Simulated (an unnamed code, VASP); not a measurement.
# AlGaAs2: VASP beside the unnamed code

Wanted: the spread between two codes on one cell, functional and k mesh. The cell is taken from a series of runs on this material, whose earlier steps may have relaxed, scaled, displaced or heated it; both programs get it as it stands.

Program: the unnamed code. Level of theory: plane waves, with VASP 6.6.1 beside it; PBEsol. Results are calculated unless marked as measured.

### Step 1. Set-up

The structure is orthorhombic, space group Ima2 (No. 46). Conventional cell: a = 7.999 Å, b = 7.999 Å, c = 11.313 Å, α = 90.00°, β = 90.00°, γ = 90.00°. Nearest to As lie 1 Al at 2.45 Å and 3 Ga at 2.45 Å. Nearest to As lie 2 Al at 2.45 Å and 2 Ga at 2.45 Å. Nearest to As lie 3 Al at 2.45 Å and 1 Ga at 2.45 Å. Nearest to Ga lie 4 As at 2.45 Å. Nearest to Al lie 4 As at 2.45 Å. Farther neighbours are not listed.

Coordinates:

```cif
data_structure
_symmetry_space_group_name_H-M 'Ima2'
_symmetry_Int_Tables_number 46
_cell_length_a 7.9995
_cell_length_b 7.9995
_cell_length_c 11.3130
_cell_angle_alpha 90.000
_cell_angle_beta 90.000
_cell_angle_gamma 90.000
_cell_volume 723.94
loop_
_atom_site_label
_atom_site_type_symbol
_atom_site_symmetry_multiplicity
_atom_site_Wyckoff_symbol
_atom_site_fract_x
_atom_site_fract_y
_atom_site_fract_z
_atom_site_occupancy
As1 As 4 b 0.25000 0.50000 0.12500 1
As2 As 8 c 0.00000 0.25000 0.37500 1
As3 As 4 b 0.25000 0.00000 0.12500 1
Ga1 Ga 4 b 0.25000 0.75000 0.25000 1
Ga2 Ga 4 a 0.00000 0.50000 0.00000 1
Al1 Al 4 a 0.00000 0.00000 0.00000 1
Al2 Al 4 b 0.75000 0.75000 0.25000 1
```

### Step 2. VASP: relaxation of cell and atoms, PBEsol, pair 1

The relaxed volume is the usual yardstick between codes: in a stiff, nearly cubic crystal its relative difference is about their pressure difference at one cell divided by the bulk modulus.

Lines of VASP's logs that name or quote its potential files are left out.

INCAR reads:

```
SYSTEM = AlGaAs2
PREC = Accurate
ENCUT = 500
EDIFF = 1E-07
NELM = 120
ISMEAR = -1
SIGMA = 0.02
LREAL = .FALSE.
ALGO = Normal
GGA = PS
NBANDS = 68
LORBIT = 11
LWAVE = .FALSE.
LCHARG = .FALSE.
ISIF = 3
IBRION = 2
NSW = 80
EDIFFG = -0.005
LASPH = .TRUE.
GGA_COMPAT = .FALSE.
NELMIN = 4
EFERMI = MIDGAP
KPAR = 4
```

POSCAR reads:

```
AlGaAs2
1.0
    0.0000000000      5.6565000000      5.6565000000
    5.6565000000      0.0000000000      5.6565000000
    5.6565000000      5.6565000000      0.0000000000
As Ga Al
8 4 4
Direct
    0.3750000000      0.3750000000      0.3750000000
    0.3750000000      0.3750000000      0.8750000000
    0.3750000000      0.8750000000      0.3750000000
    0.3750000000      0.8750000000      0.8750000000
    0.8750000000      0.3750000000      0.3750000000
    0.8750000000      0.3750000000      0.8750000000
    0.8750000000      0.8750000000      0.3750000000
    0.8750000000      0.8750000000      0.8750000000
    0.0000000000      0.5000000000      0.5000000000
    0.5000000000      0.0000000000      0.0000000000
    0.5000000000      0.5000000000      0.0000000000
    0.5000000000      0.5000000000      0.5000000000
    0.0000000000      0.0000000000      0.0000000000
    0.0000000000      0.0000000000      0.5000000000
    0.0000000000      0.5000000000      0.0000000000
    0.5000000000      0.0000000000      0.5000000000
```

KPOINTS reads:

```
Automatic mesh
0
Gamma
4 4 4
0 0 0
```

PAW data sets: As, Ga_d and Al (PBE family, release 64).

The run is started by

```
mpirun -np 4 vasp_std
```

Numbers of over 12 decimals in the logs are rounded to 6 here.

The log of the run:

```text
[banner, memory and clock lines left out]
running    4 mpi-ranks, on    1 nodes
 distrk:  each k-point on    1 cores,    4 groups
 distr:  one band on    1 cores,    1 groups

 POSCAR found type information on POSCAR AsGaAl
 POSCAR found :  3 types and      16 ions
|                                                                             |
|               ----> ADVICE to this user running VASP <----                  |
|                                                                             |
|     You enforced a specific xc type in the INCAR file but a different       |
|     [... a line on the potential file left out ...]
|     I HOPE YOU KNOW WHAT YOU ARE DOING!                                     |
|                                                                             |

 LDA part: xc-table for (Slater+PW92), standard interpolation
 POSCAR, INCAR and KPOINTS ok, starting setup
 FFT: planning ... GRIDC
 FFT: planning ... GRID_SOFT
 FFT: planning ... GRID
 WAVECAR not read
 entering main loop
       N       E                     dE             d eps       ncg     rms          rms(c)
DAV:   1     0.860508568044E+03    0.86051E+03   -0.40954E+04  2544   0.168E+03
DAV:   2     0.792588858476E+02   -0.78125E+03   -0.74462E+03  2776   0.466E+02
DAV:   3    -0.665546349437E+02   -0.14581E+03   -0.13933E+03  2816   0.156E+02
DAV:   4    -0.780356533039E+02   -0.11481E+02   -0.11333E+02  3112   0.432E+01
DAV:   5    -0.784146643360E+02   -0.37901E+00   -0.37799E+00  3400   0.811E+00    0.893E+00
DAV:   6    -0.768538271263E+02    0.15608E+01   -0.23466E+00  3620   0.128E+01    0.501E+00
DAV:   7    -0.765484675345E+02    0.30536E+00   -0.15455E+00  2924   0.410E+00    0.154E+00
DAV:   8    -0.765391714854E+02    0.92960E-02   -0.19649E-01  3188   0.386E+00    0.419E-01
DAV:   9    -0.765400432076E+02   -0.87172E-03   -0.19406E-02  3348   0.196E+00    0.131E-01
DAV:  10    -0.765404670342E+02   -0.42383E-03   -0.42386E-03  3424   0.642E-01    0.796E-02
DAV:  11    -0.765407403892E+02   -0.27336E-03   -0.10382E-03  2912   0.202E-01    0.207E-02
DAV:  12    -0.765407804699E+02   -0.40081E-04   -0.21812E-04  3080   0.187E-01    0.138E-02
DAV:  13    -0.765407818258E+02   -0.13559E-05   -0.39510E-05  3068   0.163E-01    0.353E-03
DAV:  14    -0.765407833811E+02   -0.15553E-05   -0.18332E-05  3452   0.473E-02    0.139E-03
DAV:  15    -0.765407838238E+02   -0.44263E-06   -0.43614E-06  3136   0.131E-02    0.820E-04
DAV:  16    -0.765407839126E+02   -0.88847E-07   -0.42478E-07  2164   0.932E-03
   1 F= -.76540784E+02 E0= -.76540784E+02  d E =-.765408E+02
[...]
2 F= -.76546098E+02 E0= -.76546098E+02  d E =-.531431E-02
[...]
3 F= -.76547465E+02 E0= -.76547465E+02  d E =-.668118E-02
[...]
4 F= -.76547463E+02 E0= -.76547463E+02  d E =-.667862E-02
[...]
5 F= -.76547571E+02 E0= -.76547571E+02  d E =-.108626E-03
[...]
6 F= -.76547596E+02 E0= -.76547596E+02  d E =-.133029E-03
[...]
7 F= -.76547596E+02 E0= -.76547596E+02  d E =-.133482E-03
 curvature:  -0.85 expect dE=-0.127E-04 dE for cont linesearch -0.182E-08
 trial: gam= 0.02509 g(F)=  0.794E-05 g(S)=  0.704E-05 ort = 0.596E-06 (trialstep = 0.108E+01)
 search vector abs. value=  0.151E-04
 bond charge predicted
       N       E                     dE             d eps       ncg     rms          rms(c)
DAV:   1    -0.765476461008E+02   -0.50094E-04   -0.93342E-04  3648   0.233E-01    0.391E-02
DAV:   2    -0.765476131339E+02    0.32967E-04   -0.12624E-04  3788   0.103E-01    0.185E-02
DAV:   3    -0.765476043954E+02    0.87386E-05   -0.19172E-05  3716   0.323E-02    0.416E-03
DAV:   4    -0.765476040249E+02    0.37050E-06   -0.41049E-06  3044   0.167E-02    0.157E-03
DAV:   5    -0.765476040644E+02   -0.39527E-07   -0.46294E-07  2168   0.105E-02
   8 F= -.76547604E+02 E0= -.76547604E+02  d E =-.805231E-05
 trial-energy change:   -0.000008  1 .order   -0.000005   -0.000016    0.000006
 step:   0.9122(harm=  0.8062)  dis= 0.00014  next Energy=   -76.547604 (dE=-0.847E-05)
 reached required accuracy - stopping structural energy minimisation
```

Parts of OUTCAR (step 2):

```text
ion  position               nearest neighbor table
   1  0.375  0.375  0.375-  11 2.45   9 2.45  12 2.45  16 2.45
   2  0.375  0.375  0.875-  12 2.45  11 2.45  10 2.45  15 2.45
   3  0.375  0.875  0.375-  10 2.45  12 2.45  14 2.45  16 2.45
   4  0.375  0.875  0.875-  16 2.45  11 2.45  13 2.45  10 2.45
   5  0.875  0.375  0.375-  15 2.45  12 2.45  14 2.45   9 2.45
   6  0.875  0.375  0.875-   9 2.45  11 2.45  13 2.45  15 2.45
   7  0.875  0.875  0.375-  13 2.45   9 2.45  14 2.45  16 2.45
   8  0.875  0.875  0.875-  14 2.45  13 2.45  10 2.45  15 2.45
   9  0.000  0.500  0.500-   6 2.45   5 2.45   1 2.45   7 2.45
  10  0.500  0.000  0.000-   3 2.45   2 2.45   4 2.45   8 2.45
  11  0.500  0.500  0.000-   1 2.45   2 2.45   4 2.45   6 2.45
  12  0.500  0.500  0.500-   2 2.45   1 2.45   3 2.45   5 2.45
  13  0.000  0.000  0.000-   7 2.45   6 2.45   4 2.45   8 2.45
  14  0.000  0.000  0.500-   8 2.45   5 2.45   7 2.45   3 2.45
  15  0.000  0.500  0.000-   5 2.45   2 2.45   6 2.45   8 2.45
  16  0.500  0.000  0.500-   4 2.45   3 2.45   1 2.45   7 2.45

  LATTYP: Found a face centered cubic cell.
 ALAT       =    11.3130000000

 Subroutine GETGRP returns: Found  4 space group operations
 (whereof  2 operations were pure point group operations)

The static configuration has the point symmetry C_2 .
 The point group associated with its full space group is C_2v.

 Found     18 irreducible k-points:

   k-points           NKPTS =     18   k-points in BZ     NKDIM =     18   number of bands    NBANDS=     68

   dimension x,y,z NGX =    60 NGY =   60 NGZ =   60
   dimension x,y,z NGXF=   120 NGYF=  120 NGZF=  120

   ENCUT  =  500.0 eV  36.75 Ry    6.06 a.u.  14.58 14.58 14.58*2*pi/ulx,y,z

   NELECT =     104.0000    total number of electrons

 k-points in reciprocal lattice and weights: Automatic mesh
   0.00000000  0.00000000  0.00000000       0.016
   0.25000000  0.00000000  0.00000000       0.062
   0.00000000  0.00000000  0.25000000       0.062
   0.50000000  0.00000000  0.00000000       0.031
   0.00000000  0.00000000  0.50000000       0.031
   0.25000000  0.25000000  0.00000000       0.031
   0.00000000  0.25000000  0.25000000       0.062
   0.50000000  0.25000000  0.00000000       0.062
   0.00000000  0.50000000  0.25000000       0.125
[...]
-0.25000000  0.50000000  0.25000000       0.062
   0.25000000 -0.25000000  0.50000000       0.031

 average (electrostatic) potential at core
       1 -49.9736       2 -49.9736       3 -49.8838       4 -49.8838       5 -49.8838
       6 -49.8838       7 -49.7971       8 -49.7971       9 -66.1119      10 -66.1119
      11 -66.0995      12 -66.0995      13 -76.2036      14 -76.2036      15 -76.1886
      16 -76.1886

 E-fermi :   4.1701

 k-point     1 :       0.0000    0.0000    0.0000
  band No.  band energies     occupation
    ...
     48       2.7792      2.00000
     49       2.7839      2.00000
     50       3.7124      2.00000
     51       3.7200      2.00000
     52       3.7270      2.00000
     53       4.6133      0.00000
     54       4.7205      0.00000
     55       4.9822      0.00000
     56       5.0484      0.00000
     57       5.0922      0.00000
    ...

 k-point     2 :       0.2500    0.0000    0.0000
  band No.  band energies     occupation
    ...
     48       2.4834      2.00000
     49       2.8528      2.00000
     50       2.8532      2.00000
     51       3.5311      2.00000
     52       3.5333      2.00000
     53       5.1491      0.00000
     54       5.2912      0.00000
     55       5.4017      0.00000
     56       5.4956      0.00000
     57       5.7590      0.00000
    ...

 k-point     3 :       0.0000    0.0000    0.2500
  band No.  band energies     occupation
    ...
     48       2.4827      2.00000
     49       2.8584      2.00000
     50       2.8598      2.00000
     51       3.5251      2.00000
     52       3.5300      2.00000
     53       5.1686      0.00000
     54       5.2887      0.00000
     55       5.4280      0.00000
     56       5.4389      0.00000
     57       5.7353      0.00000
    ...

  Total        0.0306148      0.0306148      0.0346104      0.0012325      0.0000000      0.0000000
  in kB        0.1343224      0.1343224      0.1518527      0.0054076      0.0000000      0.0000000
  external PRESSURE =       0.1401658 kB  Pullay stress =       0.0000000 kB

  energy-cutoff  :      500.00
  volume of cell :      365.17
      direct lattice vectors                 reciprocal lattice vectors
     0.000015648  5.672764340  5.673810217    -0.088140693  0.088140693  0.088124202
     5.672764340  0.000015648  5.673810217     0.088140693 -0.088140693  0.088124202
     5.672779988  5.672779988  0.000000000     0.088140207  0.088140207 -0.088124202

 POSITION                                       TOTAL-FORCE (eV/Angst)
 -----------------------------------------------------------------------------------
      4.25461      4.25456      4.25549        -0.001489      0.001489     -0.000795
      7.09095      7.09100      4.25549         0.001489     -0.001489     -0.000795
      7.09149      4.25452      7.09227         0.000841     -0.000833      0.000095
      9.92743      7.09046      7.09227         0.000833     -0.000841      0.000095
      4.25407      7.09104      7.09227        -0.000841      0.000833      0.000095
      7.09091      9.92788      7.09227        -0.000833      0.000841      0.000095
      7.09143      7.09052      9.92991        -0.001603      0.001603      0.000801
      9.92691      9.92782      9.92991         0.001603     -0.001603      0.000801
      5.67422      8.50773      8.51071        -0.001573      0.001573      0.000728
      5.67134      2.83783      8.51071         0.001573     -0.001573      0.000728
      8.50917      8.50917      5.67550        -0.000000     -0.000000     -0.000643
      5.67278      5.67278      5.67550        -0.000000     -0.000000     -0.000643
      5.67278      5.67278     11.34500        -0.000000     -0.000000      0.000059
      8.50917      8.50917     11.34500        -0.000000     -0.000000      0.000059
      8.51205     11.34268      8.51075         0.001036     -0.001036     -0.000340
      8.50629      5.67566      8.51075        -0.001036      0.001036     -0.000340
 -----------------------------------------------------------------------------------
    total drift:                                0.000000      0.000000      0.001471

  FREE ENERGIE OF THE ION-ELECTRON SYSTEM (eV)
  ---------------------------------------------------
  free  energy   TOTEN  =       -76.5476040644 eV

  energy  without entropy=      -76.5476040644  energy(sigma->0) =      -76.54760406

 reached required accuracy - stopping structural energy minimisation

 total charge
# of ion       s       p       d       tot
------------------------------------------
    1        1.208   1.606   0.029   2.843
    2        1.208   1.606   0.029   2.843
    3        1.204   1.631   0.027   2.863
    4        1.204   1.631   0.027   2.863
    5        1.204   1.631   0.027   2.863
    6        1.204   1.631   0.027   2.863
    7        1.200   1.656   0.026   2.882
    8        1.200   1.656   0.026   2.882
    9        0.879   0.786   9.994  11.658
   10        0.879   0.786   9.994  11.658
   11        0.880   0.788   9.993  11.661
   12        0.880   0.788   9.993  11.661
   13        0.404   0.368   0.000   0.772
   14        0.404   0.368   0.000   0.772
   15        0.405   0.369   0.000   0.774
   16        0.405   0.369   0.000   0.774
--------------------------------------------------
tot         14.771  17.669  40.193  72.633

[... 3 further parts left out ...]
```

The gap is read on the k-mesh alone, so it is an upper bound where the band edges lie off the mesh. The PAW data sets were made with PBE, which is usual practice but a small mismatch for other functionals. The run keeps the 4 symmetry operations of its start, so it cannot find a distortion of lower symmetry.

(Continued in part 2 of 2.)

[Lines on the potential files, build, host, timing and source positions are cut from VASP's logs without a mark.]

[Logs are printed without paths, hosts, clocks, repeated set-up lines and the standing remarks that a program may print on its own settings, such as how far it seeks lower states.]

[Hosts, paths, dates, database ids (printed as entryN), source tags and the programs' standing remarks are cut or masked in the printed files.]

[VASP runs that did not converge can be left out without a line of their own.]
